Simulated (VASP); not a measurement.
## How SCF solver and speed settings change a VASP run on SiC

Aim: find what the SCF solver and speed settings change for SiC, and what they cost. The series runs use r2SCAN. The SCF solver tried: ALGO = Normal; ALGO = Fast; ALGO = VeryFast; ALGO = All; ALGO = Damped; AMIX = 0.1, BMIX = 0.01; AMIX = 0.8; IMIX = 1, AMIX = 0.2. The speed settings tried: KPAR = 1, NCORE = 1; KPAR = 1, NCORE = 2; KPAR = 1, NCORE = 8; KPAR = 2, NCORE = 1; KPAR = 2, NCORE = 4; KPAR = 8, NCORE = 1; LREAL = Auto; NSIM = 1; NSIM = 8; ALGO = Fast; ISYM = 0; PREC = Normal; LPLANE = .FALSE.. The start is a computed cell from the Materials Project.

Main program and level: VASP 6.6.1; r2SCAN; plane waves and PAW (Si, C).

**1. Starting point**

It takes space group P6_3mc (No. 186, hexagonal). Conventional cell: a = 3.076 Å, b = 3.076 Å, c = 10.071 Å, α = 90.00°, β = 90.00°, γ = 120.00°. Si has 4 C at 1.88 to 1.89 Å nearest. C has 4 Si at 1.88 to 1.89 Å nearest. Nearest to C lie 4 Si at 1.88 to 1.89 Å. Farther neighbours are not listed.

Coordinates:

```xyz
8
Lattice="3.0757 0.0000 0.0000 -1.5378 2.6636 0.0000 0.0000 0.0000 10.0706" Properties=species:S:1:pos:R:3 pbc="T T T"
Si    1.5378    0.8879    9.4447
Si    0.0000    1.7758    4.4094
Si    0.0000    0.0000    6.9275
Si    0.0000    0.0000    1.8922
C     1.5378    0.8879    7.5510
C     0.0000    1.7758    2.5157
C     0.0000    0.0000    5.0400
C     0.0000    0.0000    0.0046
```

**2. SCF solver: ALGO = Normal**

All solvers should reach one answer; they differ in cycles and robustness. r2SCAN adds the kinetic-energy density, costs more than a GGA and is run with LASPH.

Input file INCAR:

```
SYSTEM = SiC
PREC = Accurate
ENCUT = 520
EDIFF = 1E-06
NELM = 100
ISMEAR = -1
SIGMA = 0.05
LREAL = .FALSE.
ALGO = Normal
METAGGA = R2SCAN
LASPH = .TRUE.
NBANDS = 24
LORBIT = 11
LWAVE = .FALSE.
LCHARG = .FALSE.
KPAR = 8
ISIF = 2
```

Input file POSCAR:

```
SiC
1.0
    3.0756941497      0.0000000000      0.0000000000
   -1.5378470748      2.6636292679      0.0000000000
    0.0000000000      0.0000000000     10.0706464800
Si C
4 4
Direct
    0.6666666700      0.3333333300      0.9378419800
    0.3333333300      0.6666666700      0.4378419800
    0.0000000000      0.0000000000      0.6878943800
    0.0000000000      0.0000000000      0.1878943800
    0.6666666700      0.3333333300      0.7498025900
    0.3333333300      0.6666666700      0.2498025900
    0.0000000000      0.0000000000      0.5004600500
    0.0000000000      0.0000000000      0.0004600500
```

Input file KPOINTS:

```
Automatic mesh
0
Gamma
8 8 3
0 0 0
```

The projector-augmented-wave data sets are Si and C (PBE family, release 64).

Run with:

```bash
$ mpirun -np 8 vasp_std
```

Log:

```text
[banner, memory and clock lines left out]
running    8 mpi-ranks, on    1 nodes
 distrk:  each k-point on    1 cores,    8 groups
 distr:  one band on    1 cores,    1 groups

 POSCAR found type information on POSCAR SiC
 POSCAR found :  2 types and       8 ions
|                                                                             |
|           W    W    AA    RRRRR   N    N  II  N    N   GGGG   !!!           |
|           W    W   A  A   R    R  NN   N  II  NN   N  G    G  !!!           |
|           W    W  A    A  R    R  N N  N  II  N N  N  G       !!!           |
|           W WW W  AAAAAA  RRRRR   N  N N  II  N  N N  G  GGG   !            |
|           WW  WW  A    A  R   R   N   NN  II  N   NN  G    G                |
|           W    W  A    A  R    R  N    N  II  N    N   GGGG   !!!           |
|                                                                             |
|     For optimal performance we recommend to set                             |
|       NCORE = 2 up to number-of-cores-per-socket                            |
|     NCORE specifies how many cores store one orbital (NPAR=cpu/NCORE).      |
|     This setting can greatly improve the performance of VASP for DFT.       |
|     The default, NCORE=1 might be grossly inefficient on modern             |
|     multi-core architectures or massively parallel machines. Do your        |
|     Unfortunately you need to use the default for GW and RPA                |
|     calculations (for HF NCORE is supported but not extensively tested      |
|     yet).                                                                   |
|                                                                             |

|                                                                             |
|               ----> ADVICE to this user running VASP <----                  |
|                                                                             |
|     You enforced a specific xc type in the INCAR file but a different       |
|     [... a line on the potential file left out ...]
|     I HOPE YOU KNOW WHAT YOU ARE DOING!                                     |
|                                                                             |

 LDA part: xc-table for (None), standard interpolation
 POSCAR, INCAR and KPOINTS ok, starting setup
 FFT: planning ... GRIDC
 FFT: planning ... GRID_SOFT
 FFT: planning ... GRID
 WAVECAR not read
 entering main loop
       N       E                     dE             d eps       ncg     rms          rms(c)
DAV:   1     0.561930595182E+02    0.56193E+02   -0.15057E+04   960   0.125E+03
DAV:   2    -0.825546645665E+02   -0.13875E+03   -0.12986E+03  1336   0.203E+02
DAV:   3    -0.892369451374E+02   -0.66823E+01   -0.66421E+01  1280   0.434E+01
DAV:   4    -0.893210982424E+02   -0.84153E-01   -0.84096E-01  1224   0.573E+00
DAV:   5    -0.893227319658E+02   -0.16337E-02   -0.16334E-02  1272   0.744E-01    0.185E+01
DAV:   6    -0.771362068874E+02    0.12187E+02   -0.17017E+01  1216   0.194E+01    0.104E+01
DAV:   7    -0.772661593363E+02   -0.12995E+00   -0.24270E+00  1344   0.749E+00    0.455E+00
DAV:   8    -0.773027812046E+02   -0.36622E-01   -0.68200E-02  1184   0.172E+00    0.858E-01
DAV:   9    -0.773057100780E+02   -0.29289E-02   -0.89387E-03  1280   0.618E-01    0.247E-01
DAV:  10    -0.773058723042E+02   -0.16223E-03   -0.39447E-04  1232   0.113E-01    0.532E-02
DAV:  11    -0.773058951959E+02   -0.22892E-04   -0.70147E-05  1264   0.595E-02    0.120E-02
DAV:  12    -0.773058956876E+02   -0.49173E-06   -0.39386E-06  1192   0.126E-02
   1 F= -.77305896E+02 E0= -.77305896E+02  d E =-.207174E-10
```

Elapsed: 12 s, on 8 MPI ranks of Intel Xeon 6975P-C (Granite Rapids), shared host; peak memory 1.8 GiB; 76 s of CPU time.

The logs omit lines about the potential files and the build; timing stands in the text.

OUTCAR, selected parts (step 2):

```text
ion  position               nearest neighbor table
   1  0.667  0.333  0.938-   8 1.88   8 1.88   8 1.88   5 1.89   3 3.08   3 3.08   3 3.08   4 3.08
                             4 3.08   4 3.08
   2  0.333  0.667  0.438-   7 1.88   7 1.88   7 1.88   6 1.89   4 3.08   4 3.08   4 3.08   3 3.08
                             3 3.08   3 3.08
   3  0.000  0.000  0.688-   5 1.88   5 1.88   5 1.88   7 1.89   1 3.08   1 3.08   1 3.08   2 3.08
                             2 3.08   2 3.08
   4  0.000  0.000  0.188-   6 1.88   6 1.88   6 1.88   8 1.89   2 3.08   2 3.08   2 3.08   1 3.08
                             1 3.08   1 3.08
   5  0.667  0.333  0.750-   3 1.88   3 1.88   3 1.88   1 1.89
   6  0.333  0.667  0.250-   4 1.88   4 1.88   4 1.88   2 1.89
   7  0.000  0.000  0.500-   2 1.88   2 1.88   2 1.88   3 1.89
   8  0.000  0.000  0.000-   1 1.88   1 1.88   1 1.88   4 1.89

  LATTYP: Found a hexagonal cell.
 ALAT       =     3.0756941497
 C/A-ratio  =     3.2742678530

 Subroutine GETGRP returns: Found 12 space group operations
 (whereof  6 operations were pure point group operations)

The static configuration has the point symmetry C_3v.
 The point group associated with its full space group is C_6v.

 Found     20 irreducible k-points:

   k-points           NKPTS =     20   k-points in BZ     NKDIM =     20   number of bands    NBANDS=     24

   dimension x,y,z NGX =    24 NGY =   24 NGZ =   80
   dimension x,y,z NGXF=    48 NGYF=   48 NGZF=  160

   ENCUT  =  520.0 eV  38.22 Ry    6.18 a.u.   5.72  5.72 18.72*2*pi/ulx,y,z

   NELECT =      32.0000    total number of electrons

 k-points in reciprocal lattice and weights: Automatic mesh
   0.00000000  0.00000000  0.00000000       0.005
   0.12500000  0.00000000  0.00000000       0.031
   0.25000000  0.00000000  0.00000000       0.031
   0.37500000  0.00000000  0.00000000       0.031
   0.50000000  0.00000000  0.00000000       0.016
   0.12500000  0.12500000  0.00000000       0.031
   0.25000000  0.12500000  0.00000000       0.062
   0.37500000  0.12500000  0.00000000       0.062
   0.25000000  0.25000000  0.00000000       0.031
[...]
0.25000000  0.25000000  0.33333333       0.062
   0.37500000  0.25000000  0.33333333       0.062

 average (electrostatic) potential at core
       1 -83.3074       2 -83.3074       3 -83.2669       4 -83.2669       5 -46.6084
       6 -46.6084       7 -46.6717       8 -46.6717

 E-fermi :   9.1592

 k-point     1 :       0.0000    0.0000    0.0000
  band No.  band energies     occupation
    ...
     12       7.4761      2.00000
     13       7.4761      2.00000
     14       8.0373      2.00000
     15       8.0890      2.00000
     16       8.0890      2.00000
     17      13.7716      0.00000
     18      14.3637      0.00000
     19      15.0021      0.00000
     20      15.0171      0.00000
     21      15.6119      0.00000
    ...

 k-point     2 :       0.1250    0.0000    0.0000
  band No.  band energies     occupation
    ...
     12       7.0156      2.00000
     13       7.1009      2.00000
     14       7.1021      2.00000
     15       7.8458      2.00000
     16       7.9519      2.00000
     17      13.8880      0.00000
     18      14.5905      0.00000
     19      14.6770      0.00000
     20      15.3779      0.00000
     21      15.6573      0.00000
    ...

 k-point     3 :       0.2500    0.0000    0.0000
  band No.  band energies     occupation
    ...
     12       5.5256      2.00000
     13       6.3468      2.00000
     14       6.3866      2.00000
     15       7.2300      2.00000
     16       7.5132      2.00000
     17      12.3526      0.00000
     18      12.8758      0.00000
     19      13.6960      0.00000
     20      14.7856      0.00000
     21      15.4064      0.00000
    ...

  Total        0.1306891      0.1306891      0.1109286      0.0000000      0.0000000      0.0000000
  in kB        2.5379071      2.5379071      2.1541694      0.0000000      0.0000000      0.0000000
  external PRESSURE =       2.4099945 kB  Pullay stress =       0.0000000 kB

  energy-cutoff  :      520.00
  volume of cell :       82.50
      direct lattice vectors                 reciprocal lattice vectors
     3.075694150  0.000000000  0.000000000     0.325129857  0.187713811  0.000000000
    -1.537847075  2.663629268  0.000000000     0.000000000  0.375427621  0.000000000
     0.000000000  0.000000000 10.070646480     0.000000000  0.000000000  0.099298491

 POSITION                                       TOTAL-FORCE (eV/Angst)
 -----------------------------------------------------------------------------------
      1.53785      0.88788      9.44468         0.000000      0.000000     -0.000504
     -0.00000      1.77575      4.40935        -0.000000      0.000000     -0.000504
      0.00000      0.00000      6.92754         0.000000     -0.000000     -0.001005
      0.00000      0.00000      1.89222         0.000000      0.000000     -0.001005
      1.53785      0.88788      7.55100        -0.000000      0.000000      0.000478
     -0.00000      1.77575      2.51567         0.000000     -0.000000      0.000478
      0.00000      0.00000      5.03996        -0.000000     -0.000000      0.001031
      0.00000      0.00000      0.00463         0.000000      0.000000      0.001031
 -----------------------------------------------------------------------------------
    total drift:                                0.000000      0.000000     -0.000119

  FREE ENERGIE OF THE ION-ELECTRON SYSTEM (eV)
  ---------------------------------------------------
  free  energy   TOTEN  =       -77.3058956876 eV

  energy  without entropy=      -77.3058956876  energy(sigma->0) =      -77.30589569

 total charge
# of ion       s       p       d       tot
------------------------------------------
    1        0.702   0.981   0.000   1.683
    2        0.702   0.981   0.000   1.683
    3        0.703   0.979   0.000   1.682
    4        0.703   0.979   0.000   1.682
    5        0.851   1.719   0.000   2.570
    6        0.851   1.719   0.000   2.570
    7        0.851   1.716   0.000   2.567
    8        0.851   1.716   0.000   2.567
--------------------------------------------------
tot          6.213  10.792   0.000  17.005

[... 3 further parts left out ...]
```

The gap is read on the k-mesh alone, so it is an upper bound where the band edges lie off the mesh. The PAW data sets were made with PBE, which is usual practice but a small mismatch for other functionals.

This step gave:

```
SCF cycles                     : 12
electrons                      : 32
bands                          : 24
irreducible k-points           : 20
symmetry operations            : 12
free energy (TOTEN)            : -77.3059 eV
Fermi energy                   : 9.159 eV
pressure                       : 0.2410 GPa
metallic                       : no
valence top at k               : 0, 0, 0
conduction bottom at k         : 0.5, 0, 0
least direct gap at k          : 0.5, 0, 0
gap on the k-mesh              : 2.610 eV
least direct gap on the k-mesh : 3.791 eV
```

The series starts at -9.6632 eV an atom and 0.24 GPa, after 12 cycles in 12 s.

**3. SCF solver: ALGO = Fast**

INCAR: that of step 2 with these lines changed.

```diff
@@ -8,3 +8,3 @@
 LREAL = .FALSE.
-ALGO = Normal
+ALGO = Fast
 METAGGA = R2SCAN
```

POSCAR is that of step 2.

KPOINTS is that of step 2.

Run with:

```bash
$ mpirun -np 8 vasp_std
```

Log:

```text
[banner, memory and clock lines left out]
running    8 mpi-ranks, on    1 nodes
[...]
[... a notice as in an earlier step ...]

 [... a notice as in an earlier step ...]

 LDA part: xc-table for (None), standard interpolation
 POSCAR, INCAR and KPOINTS ok, starting setup
[...]
entering main loop
       N       E                     dE             d eps       ncg     rms          rms(c)
[... 5 cycles as in an earlier step ...]
RMM:   6    -0.769790102812E+02    0.12344E+02   -0.14921E+01   993   0.175E+01    0.101E+01
RMM:   7    -0.773413633714E+02   -0.36235E+00   -0.73718E+00  1083   0.128E+01    0.475E+00
RMM:   8    -0.773447099043E+02   -0.33465E-02   -0.86482E-01  1040   0.480E+00    0.125E+00
RMM:   9    -0.773038639571E+02    0.40846E-01   -0.99228E-02  1169   0.180E+00    0.336E-01
[...]
RMM:  15    -0.773058927822E+02    0.33130E-04   -0.81705E-05  1140   0.398E-02    0.493E-03
RMM:  16    -0.773058948322E+02   -0.20500E-05   -0.13188E-05  1194   0.198E-02    0.109E-03
RMM:  17    -0.773058949681E+02   -0.13586E-06   -0.26505E-06   854   0.837E-03
   1 F= -.77305895E+02 E0= -.77305895E+02  d E =-.890318E-10
```

Wall time 19 s (8 MPI ranks); peak memory 1.8 GiB; 2.1 min of CPU time.

OUTCAR, selected parts (step 3):

```text
  Total        0.1239526      0.1239526      0.1039000      0.0000000      0.0000000      0.0000000
  in kB        2.4070885      2.4070885      2.0176789      0.0000000      0.0000000      0.0000000
  external PRESSURE =       2.2772853 kB  Pullay stress =       0.0000000 kB

 POSITION                                       TOTAL-FORCE (eV/Angst)
 -----------------------------------------------------------------------------------
      1.53785      0.88788      9.44468        -0.000000      0.000000     -0.000530
     -0.00000      1.77575      4.40935         0.000000     -0.000000     -0.000530
      0.00000      0.00000      6.92754         0.000000      0.000000     -0.000851
      0.00000      0.00000      1.89222        -0.000000     -0.000000     -0.000851
      1.53785      0.88788      7.55100         0.000000     -0.000000      0.000385
     -0.00000      1.77575      2.51567        -0.000000     -0.000000      0.000385
      0.00000      0.00000      5.03996         0.000000      0.000000      0.000996
      0.00000      0.00000      0.00463        -0.000000     -0.000000      0.000996
 -----------------------------------------------------------------------------------
    total drift:                                0.000000      0.000000     -0.000659

  FREE ENERGIE OF THE ION-ELECTRON SYSTEM (eV)
  ---------------------------------------------------
  free  energy   TOTEN  =       -77.3058949681 eV

  energy  without entropy=      -77.3058949680  energy(sigma->0) =      -77.30589497

[... 2 parts as in an earlier step ...]

[... 1 further part left out ...]
[key lines of the parts left out:]
E-fermi :   9.0833
```

Against the first of the series the energy stays within 0.01 meV an atom; the pressure moves by -0.01 GPa, after 17 cycles in 19 s.

**4. SCF solver: ALGO = VeryFast**

INCAR: that of step 3 with these lines changed.

```diff
@@ -8,3 +8,3 @@
 LREAL = .FALSE.
-ALGO = Fast
+ALGO = VeryFast
 METAGGA = R2SCAN
```

POSCAR is that of step 3.

KPOINTS is that of step 3.

Run with:

```bash
$ mpirun -np 8 vasp_std
```

Log:

```text
[... set-up lines as in an earlier step ...]
 entering main loop
       N       E                     dE             d eps       ncg     rms          rms(c)
RMM:   1     0.204693643071E+03    0.20469E+03   -0.10637E+04   480   0.104E+03
RMM:   2    -0.886118186651E+00   -0.20558E+03   -0.20226E+03   480   0.216E+02
RMM:   3    -0.594062173369E+02   -0.58520E+02   -0.55023E+02   480   0.908E+01
RMM:   4    -0.809205675706E+02   -0.21514E+02   -0.15771E+02   480   0.578E+01
[...]
RMM:  22    -0.773058976987E+02    0.50833E-05   -0.80316E-06  1177   0.187E-02    0.292E-02
RMM:  23    -0.773058957028E+02    0.19959E-05   -0.89820E-06  1159   0.136E-02    0.151E-02
RMM:  24    -0.773058956502E+02    0.52560E-07   -0.53187E-07   754   0.545E-03
   1 F= -.77305896E+02 E0= -.77305896E+02  d E =-.470428E-10
```

Run time: 24 s. Hardware: 8 MPI ranks; peak memory 1.8 GiB; 2.7 min of CPU time.

From OUTCAR (step 4):

```text
  Total        0.1158849      0.1158849      0.0959533      0.0000000      0.0000000      0.0000000
  in kB        2.2504179      2.2504179      1.8633567      0.0000000      0.0000000      0.0000000
  external PRESSURE =       2.1213975 kB  Pullay stress =       0.0000000 kB

 POSITION                                       TOTAL-FORCE (eV/Angst)
 -----------------------------------------------------------------------------------
      1.53785      0.88788      9.44468         0.000000     -0.000000     -0.000483
     -0.00000      1.77575      4.40935        -0.000000      0.000000     -0.000483
      0.00000      0.00000      6.92754         0.000000     -0.000000     -0.000840
      0.00000      0.00000      1.89222         0.000000      0.000000     -0.000840
      1.53785      0.88788      7.55100         0.000000     -0.000000      0.000360
     -0.00000      1.77575      2.51567        -0.000000      0.000000      0.000360
      0.00000      0.00000      5.03996        -0.000000     -0.000000      0.000963
      0.00000      0.00000      0.00463        -0.000000     -0.000000      0.000963
 -----------------------------------------------------------------------------------
    total drift:                                0.000000      0.000000     -0.000647

  FREE ENERGIE OF THE ION-ELECTRON SYSTEM (eV)
  ---------------------------------------------------
  free  energy   TOTEN  =       -77.3058956502 eV

  energy  without entropy=      -77.3058956502  energy(sigma->0) =      -77.30589565

[... 2 parts as in an earlier step ...]

[... 1 further part left out ...]
[key lines of the parts left out:]
E-fermi :   9.1172
```

Against the first of the series the energy stays within 0.01 meV an atom; the pressure moves by -0.03 GPa, after 24 cycles in 24 s.

(Part 1 of 4 ends here.)

[Lines on the potential files, build, host, timing and source positions are cut from VASP's logs without a mark.]

[Logs are printed without paths, hosts, clocks, repeated set-up lines and the standing remarks that a program may print on its own settings, such as how far it seeks lower states.]

[Hosts, paths, dates, database ids (printed as entryN), source tags and the programs' standing remarks are cut or masked in the printed files.]

[A measured line is paired with the nearest computed mode of its activity, which favours agreement.]

[In band tables of VASP the shares of atoms and orbitals are scaled to a sum of 1 inside the atoms' spheres.]
